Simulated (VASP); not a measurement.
# Ca2BPb (P4/mmm) in VASP: single point with PBE

Aim: the single point of Ca2BPb with PBE.

All numbers are computed with VASP 6.6.1; they aren't measurements. Logs are shortened: lines on timing, memory, paths and dates and some standing lists are left out, and cuts for length are marked.

## Step 1: The cell of the first run

It takes space group P4/mmm (No. 123, tetragonal). Conventional cell: a = 3.754 Å, b = 3.754 Å, c = 5.879 Å, α = 90.00°, β = 90.00°, γ = 90.00°. Ca (site symmetry 4mm) is surrounded by 1 B at 1.60 Å. Around B (site symmetry 4/mmm) lie 2 Ca at 1.60 Å. Pb (site symmetry 4/mmm) has 8 Ca at 2.98 Å as nearest neighbours.

The cell was built by a generator and needn't be a form met in nature.

## Step 2: Single point, PBE (random cell by space group and Wyckoff sites (P4/mmm, No. 123))

File INCAR:

```
SYSTEM = Ca2BPb
ALGO     = Normal         ! electronic algorithm
EDIFF    = 1E-7           ! SCF threshold, eV
ENCUT    = 520            ! plane-wave cutoff, eV
GGA      = PE             ! functional
ISIF     = 2              ! what is computed and relaxed
ISMEAR   = 0              ! smearing method
LASPH    = .True.         ! aspherical terms in the spheres
LCHARG   = .True.         ! write CHGCAR
LELF     = .True.         ! ELF
LREAL    = .False.        ! projectors in reciprocal space
LVHAR    = .True.       
LWAVE    = .False.        ! write WAVECAR
NBANDS   = 26             ! bands
NELM     = 100            ! most SCF steps
PREC     = Accurate       ! precision mode
SIGMA    = 0.1            ! smearing width, eV
```

File KPOINTS:

```
k-points
0
Gamma
  4 4 4
  0 0 0
```

File POSCAR:

```
Ca2BPb
1.0
    3.7544031400      0.0000000000      0.0000000000
    0.0000000000      3.7544031400      0.0000000000
    0.0000000000      0.0000000000      5.8789800200
Ca B Pb
2 1 1
Direct
    0.0000000000      0.0000000000      0.2715305300
    0.0000000000      0.0000000000      0.7284694700
    0.0000000000      0.0000000000      0.0000000000
    0.5000000000      0.5000000000      0.5000000000
```

Potentials or basis: VASP PAW PBE potentials, release 64 (Ca_sv, B, Pb_d).

Launch:

```
$ cat potpaw_PBE.64/Ca_sv/POTCAR potpaw_PBE.64/B/POTCAR potpaw_PBE.64/Pb_d/POTCAR > POTCAR
$ mpirun -np 1 vasp_std > vasp.out
```

OUTCAR:

```text
SYSTEM = Ca2BPb
   EDIFF = 1E-7
   ENCUT = 520
   GGA = PE
   ISIF = 2
   ISMEAR = 0
   LASPH = .True.
   LREAL = .False.
   NELM = 100
   PREC = Accurate

 ion  position               nearest neighbor table
   1  0.000  0.000  0.272-   3 1.60   2 2.69   4 2.98   4 2.98   4 2.98   4 2.98
   2  0.000  0.000  0.728-   3 1.60   1 2.69   4 2.98   4 2.98   4 2.98   4 2.98
   3  0.000  0.000  0.000-   1 1.60   2 1.60
   4  0.500  0.500  0.500-   1 2.98   2 2.98   1 2.98   2 2.98   1 2.98   2 2.98   1 2.98   2 2.98

  LATTYP: Found a simple tetragonal cell.
 ALAT       =     3.7544031400
 C/A-ratio  =     1.5658893840

  Lattice vectors:

 A1 = (   3.7544031400,   0.0000000000,   0.0000000000)
 A2 = (   0.0000000000,   3.7544031400,   0.0000000000)
 A3 = (   0.0000000000,   0.0000000000,   5.8789800200)

Analysis of symmetry for initial positions (statically):
=====================================================================
 Subroutine PRICEL returns:
 Original cell was already a primitive cell.

 Routine SETGRP: Setting up the symmetry group for a
 simple tetragonal supercell.

 Subroutine GETGRP returns: Found 16 space group operations
 (whereof 16 operations were pure point group operations)
 out of a pool of 16 trial point group operations.

The static configuration has the point symmetry D_4h.

Analysis of symmetry for dynamics (positions and initial velocities):
=====================================================================
 Subroutine PRICEL returns:
 Original cell was already a primitive cell.

 Routine SETGRP: Setting up the symmetry group for a
 simple tetragonal supercell.

 Subroutine GETGRP returns: Found 16 space group operations
 (whereof 16 operations were pure point group operations)
 out of a pool of 16 trial point group operations.

The dynamic configuration has the point symmetry D_4h.

 Subroutine INISYM returns: Found 16 space group operations
 (whereof 16 operations are pure point group operations),
 and found     1 'primitive' translations

----------------------------------------------------------------------------------------

                                     Primitive cell

  volume of cell :      82.8674

  direct lattice vectors                    reciprocal lattice vectors
     3.754403140  0.000000000  0.000000000     0.266353922  0.000000000  0.000000000
     0.000000000  3.754403140  0.000000000     0.000000000  0.266353922  0.000000000
     0.000000000  0.000000000  5.878980020     0.000000000  0.000000000  0.170097533

  length of vectors
     3.754403140  3.754403140  5.878980020     0.266353922  0.266353922  0.170097533

  position of ions in fractional coordinates (direct lattice)
     0.000000000  0.000000000  0.271530530
     0.000000000  0.000000000  0.728469470
     0.000000000  0.000000000  0.000000000
     0.500000000  0.500000000  0.500000000

  ion indices of the primitive-cell ions
   primitive index   ion index
                 1           1
                 2           2
                 3           3
                 4           4

----------------------------------------------------------------------------------------

 KPOINTS: k-points

Automatic generation of k-mesh.
 Grid dimensions read from file:
 generate k-points for:    4    4    4

 Generating k-lattice:

  Cartesian coordinates                     Fractional coordinates (reciprocal lattice)
     0.066588480  0.000000000  0.000000000     0.250000000  0.000000000  0.000000000
     0.000000000  0.066588480  0.000000000     0.000000000  0.250000000  0.000000000
     0.000000000  0.000000000  0.042524383     0.000000000  0.000000000  0.250000000

  Length of vectors
     0.066588480  0.066588480  0.042524383

  Shift w.r.t. Gamma in fractional coordinates (k-lattice)
     0.000000000  0.000000000  0.000000000

 Subroutine IBZKPT returns following result:
 ===========================================

 Found     18 irreducible k-points:

 Following reciprocal coordinates:
            Coordinates               Weight
  0.000000  0.000000  0.000000      1.000000
  0.250000  0.000000  0.000000      4.000000
  0.500000  0.000000  0.000000      2.000000
  0.250000  0.250000  0.000000      4.000000
  0.500000  0.250000  0.000000      4.000000
  0.500000  0.500000  0.000000      1.000000
[... 10 lines left out ...]
  0.500000  0.250000  0.500000      4.000000
  0.500000  0.500000  0.500000      1.000000
   k-points           NKPTS =     18   k-points in BZ     NKDIM =     18   number of bands    NBANDS=     26
   number of dos      NEDOS =    301   number of ions     NIONS =      4
   total plane-waves  NPLWV =  37632
   dimension x,y,z NGX =    28 NGY =   28 NGZ =   48
   dimension x,y,z NGXF=    56 NGYF=   56 NGZF=   96
   ions per type =               2   1   1
   NGX,Y,Z   is equivalent  to a cutoff of  12.40, 12.40, 13.57 a.u.
   NGXF,Y,Z  is equivalent  to a cutoff of  24.80, 24.80, 27.15 a.u.
 SYSTEM =  Ca2BPb
   PREC   = accura    normal or accurate (medium, high low for compatibility)
   ISTART =      0    job   : 0-new  1-cont  2-samecut
   ICHARG =      2    charge: 1-file 2-atom 10-const
   ISPIN  =      1    spin polarized calculation?
   LNONCOLLINEAR =      F non collinear calculations
   LSORBIT =      F    spin-orbit coupling
   LASPH  =      T    aspherical Exc in radial PAW
   ENCUT  =  520.0 eV  38.22 Ry    6.18 a.u.   6.98  6.98 10.93*2*pi/ulx,y,z
   NELM   =    100;   NELMIN=  2; NELMDL= -5     # of ELM steps
   EDIFF  = 0.1E-06   stopping-criterion for ELM
   LREAL  =      F    real-space projection
   EDIFFG = 0.1E-05   stopping-criterion for IOM
   NSW    =      0    number of steps for IOM
   IBRION =     -1    ionic relax: 0-MD 1-quasi-New 2-CG
   NFREE  =      0    steps in history (QN), initial steepest desc. (CG)
   ISIF   =      2    stress and relaxation
   ISYM   =      2    0-nonsym 1-usesym 2-fastsym
   POTIM  = 0.5000    time-step for ionic-motion
   TEBEG  =    0.0;   TEEND  =   0.0 temperature during run
   PSTRESS=    0.0 pullay stress
   NELECT =      37.0000    total number of electrons
   NUPDOWN=      -1.0000    fix difference up-down
   EMIN   =  10.00;   EMAX   =-10.00  energy-range for DOS
   EFERMI =   0.00;   METHOD = LEGACY
   ISMEAR =     0;   SIGMA  =   0.10  broadening in eV -4-tet -1-fermi 0-gaus
   EFERMI_NEDOS =   21; number of points for ismear=-14 and -15
   IALGO  =     38    algorithm
   IMIX   =      4    mixing-type and parameters
     AMIX     =   0.40;   BMIX     =  1.00
     AMIX_MAG =   1.60;   BMIX_MAG =  1.00
  volume/ion in A,a.u.               =      20.72       139.80
  Fermi-wavevector in a.u.,A,eV,Ry     =   1.251260  2.364538 21.301975  1.565651
  Thomas-Fermi vector in A             =   2.385216
   LORBIT       =      0    0 simple, 1 ext, 2 COOP (PROOUT), +10 PAW based schemes
   GGA     = PE    functional components
   LHFCALC =     F    Hartree Fock is set to
   AEXX    =    0.0000 exact exchange contribution
   IVDW    =     0    specifies the selected vdW correction
   LEPSILON=     F    determine dielectric tensor
   LRPA    =     F    only Hartree local field effects (RPA)
 non-spin polarized calculation
 Gauss-broadening in eV      SIGMA  =   0.10
  energy-cutoff  :      520.00
  volume of cell :       82.87
 maximum number of plane-waves:      2248
 NGX is ok and might be reduce to    28
   NGX = 13   NGY = 13   NGZ = 21

 number of electron      37.0000001 magnetization

 Free energy of the ion-electron system (eV)
  ---------------------------------------------------
  ext. energy  EPLUGINS =         0.00000000
  ---------------------------------------------------
  free energy    TOTEN  =        -0.28603805 eV

  energy without entropy =       -0.24889567  energy(sigma->0) =       -0.26746686

 E-fermi :   4.4168     XC(G=0):  -9.8867

 val. band max:        4.3892328090   @ k =   0.2500   0.0000   0.5000
 cond. band min:       4.4446088256   @ k =   0.2500   0.2500   0.2500
 fundamental gap:      0.0553760166
 Fermi energy:         4.4168215854

 k-point     1 :       0.0000    0.0000    0.0000
  band No.  band energies     occupation
      1     -35.3898      2.00000
      2     -35.2536      2.00000
      3     -18.1270      2.00000
      4     -17.1878      2.00000
      5     -16.2128      2.00000
      6     -16.2128      2.00000
[... 18 lines left out ...]
     25       9.8254      0.00000
     26      10.2877      0.00000

 k-point     2 :       0.2500    0.0000    0.0000
  band No.  band energies     occupation
      1     -35.3841      2.00000
      2     -35.2496      2.00000
      3     -18.1040      2.00000
      4     -17.1868      2.00000
      5     -16.3198      2.00000
      6     -16.2276      2.00000
[... 18 lines left out ...]
     25       9.9043      0.00000
     26      10.2395      0.00000

 k-point     3 :       0.5000    0.0000    0.0000
  band No.  band energies     occupation
      1     -35.3784      2.00000
      2     -35.2455      2.00000
      3     -18.0806      2.00000
      4     -17.1858      2.00000
      5     -16.4240      2.00000
      6     -16.2423      2.00000
[... 18 lines left out ...]
     25       9.9041      0.00000
     26      10.3549      0.00000

 k-point     4 :       0.2500    0.2500    0.0000
  band No.  band energies     occupation
      1     -35.3790      2.00000
      2     -35.2454      2.00000
      3     -18.0927      2.00000
      4     -17.1830      2.00000
      5     -16.3311      2.00000
      6     -16.2893      2.00000
[... 18 lines left out ...]
     25       9.6903      0.00000
     26      10.2525      0.00000
[... 322 lines left out ...]
      1     -35.3967      2.00000
      2     -35.2271      2.00000
      3     -18.0760      2.00000
      4     -17.2121      2.00000
      5     -16.2487      2.00000
      6     -16.2062      2.00000
[... 18 lines left out ...]
     25       8.5294      0.00000
     26      10.9042      0.00000

 k-point    17 :       0.5000    0.2500    0.5000
  band No.  band energies     occupation
      1     -35.3919      2.00000
      2     -35.2226      2.00000
      3     -18.0671      2.00000
      4     -17.2051      2.00000
      5     -16.3047      2.00000
      6     -16.2189      2.00000
[... 18 lines left out ...]
     25       9.7722      0.00000
     26      10.5495      0.00000

 k-point    18 :       0.5000    0.5000    0.5000
  band No.  band energies     occupation
      1     -35.3876      2.00000
      2     -35.2180      2.00000
      3     -18.0706      2.00000
      4     -17.1954      2.00000
      5     -16.2723      2.00000
      6     -16.2723      2.00000
[... 18 lines left out ...]
     25      10.6566      0.00000
     26      10.7171      0.00000

------------------------ aborting loop because EDIFF is reached ----------------------------------------

  FORCE on cell =-STRESS in cart. coord.  units (eV):
  Direction    XX          YY          ZZ          XY          YZ          ZX
  --------------------------------------------------------------------------------------
  -------------------------------------------------------------------------------------
  Total        8.2318793      8.2318793     50.9785835      0.0000000     -0.0000000     -0.0000000
  in kB      159.1570136    159.1570136    985.6314519      0.0000000     -0.0000000     -0.0000000
  external PRESSURE =     434.6484930 kB  Pullay stress =       0.0000000 kB

 VOLUME and BASIS-vectors are now :
 -----------------------------------------------------------------------------
  energy-cutoff  :      520.00
  volume of cell :       82.87
      direct lattice vectors                 reciprocal lattice vectors
     3.754403140  0.000000000  0.000000000     0.266353922  0.000000000  0.000000000
     0.000000000  3.754403140  0.000000000     0.000000000  0.266353922  0.000000000
     0.000000000  0.000000000  5.878980020     0.000000000  0.000000000  0.170097533

 POSITION                                       TOTAL-FORCE (eV/Angst)
 -----------------------------------------------------------------------------------
      0.00000      0.00000      1.59632         0.000000     -0.000000     11.308788
      0.00000      0.00000      4.28266        -0.000000      0.000000    -11.308788
      0.00000      0.00000      0.00000         0.000000     -0.000000      0.000000
      1.87720      1.87720      2.93949         0.000000     -0.000000      0.000000
 -----------------------------------------------------------------------------------
    total drift:                                0.000000      0.000000      0.000000

  FREE ENERGIE OF THE ION-ELECTRON SYSTEM (eV)
  ---------------------------------------------------
  free  energy   TOTEN  =        -0.2860380478 eV

  energy  without entropy=       -0.2488956741  energy(sigma->0) =       -0.26746686
```

Run time: 64 s. Hardware: 1 thread of AMD EPYC 7R43 (Zen 3), shared host; peak memory 0.17 GiB.

What came out:

| Property | Result |
| --- | --- |
| Free energy | -0.2860 eV |
| Pressure | 43.5 GPa |
| Largest force | 11.309 eV/Å |
| Band gap on the k mesh | none (metal or under the smearing width) |

Forces in eV/Å, atoms in the order of the input:
```
Ca    0.000   0.000  11.309
Ca    0.000   0.000 -11.309
B     0.000   0.000   0.000
Pb    0.000   0.000   0.000
```

Stress tensor (GPa, compression positive):
```
15.92  0.00  0.00
 0.00 15.92  0.00
 0.00  0.00 98.56
```

Caveat: the k mesh is coarse (spacing up to 0.42 Å⁻¹), so the values aren't converged; the pressure on the cell as given is tens of GPa; forces of over 1 eV/Å show positions far from the minimum, so gaps and moduli don't describe the material at rest. The run has no spin-orbit coupling, so splittings on Pb are missing.
